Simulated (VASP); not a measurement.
These are vdW-DF-cx, VASP's PBE PAW potentials (set 64) (plane waves; VASP) values and carry that method's errors.

Input for VASP

**KPOINTS**
```
k-points along high-symmetry lines
10
Line-mode
Reciprocal
  0.000000   0.000000   0.000000 ! GAMMA
 -0.000000   0.500000   0.000000 ! M

 -0.000000   0.500000   0.000000 ! M
 -0.333333   0.666667   0.000000 ! K

 -0.333333   0.666667   0.000000 ! K
  0.000000   0.000000   0.000000 ! GAMMA

  0.000000   0.000000   0.000000 ! GAMMA
  0.000000   0.000000   0.500000 ! A

  0.000000   0.000000   0.500000 ! A
 -0.000000   0.500000   0.500000 ! L

 -0.000000   0.500000   0.500000 ! L
 -0.333333   0.666667   0.500000 ! H

 -0.333333   0.666667   0.500000 ! H
  0.000000   0.000000   0.500000 ! A

 -0.000000   0.500000   0.500000 ! L
 -0.000000   0.500000   0.000000 ! M

 -0.333333   0.666667   0.500000 ! H
 -0.333333   0.666667   0.000000 ! K
```

INCAR:
```
# general
SYSTEM  =Ru
PREC    =Accurate
ENCUT   =520
LREAL   =.FALSE.
LASPH   =.TRUE.   # aspherical one-centre terms
ICHARG  =11

# electronic loop
EDIFF   =1E-7   # SCF stop (eV)
NELM    =100   # most electronic steps
ALGO    =Normal
LMAXMIX =4   # l cut-off of mixed one-centre charges

# smearing
ISMEAR  =0
SIGMA   =0.05   # width (eV)

# functional
GGA     =CX
LUSE_VDW=.TRUE.
AGGAC   =0.0

# output
LWAVE   =.FALSE.
LCHARG  =.FALSE.
LORBIT  =11   # lm-projected
```

POSCAR:
```
Ru
1
    1.3482299157    -2.3352028677    -0.0000000000
    1.3482299157     2.3352028677     0.0000000000
    0.0000000000     0.0000000000     4.2544170985
Ru
2
Direct
  0.3333330000   0.6666670000   0.2500000000
  0.6666670000   0.3333330000   0.7500000000
```

POTCAR, in this order: Ru_pv (PBE.64 set). Program: vasp_std. Read from the step before: CHGCAR.

Task: What will the output report for the number of k-points along the path, repeated corners included (NKPTS), largest plane-wave count, number of space-group operations, FFT grid (NGX, NGY, NGZ)?

Result: 
```yaml
number of k-points (NKPTS): 90
largest_plane_wave_count: 744
number_of_space_group_operations: 24
FFT grid (NGX, NGY, NGZ): 20 × 20 × 32
```

The crystal is elemental Ru in the hcp structure. It was relaxed first.
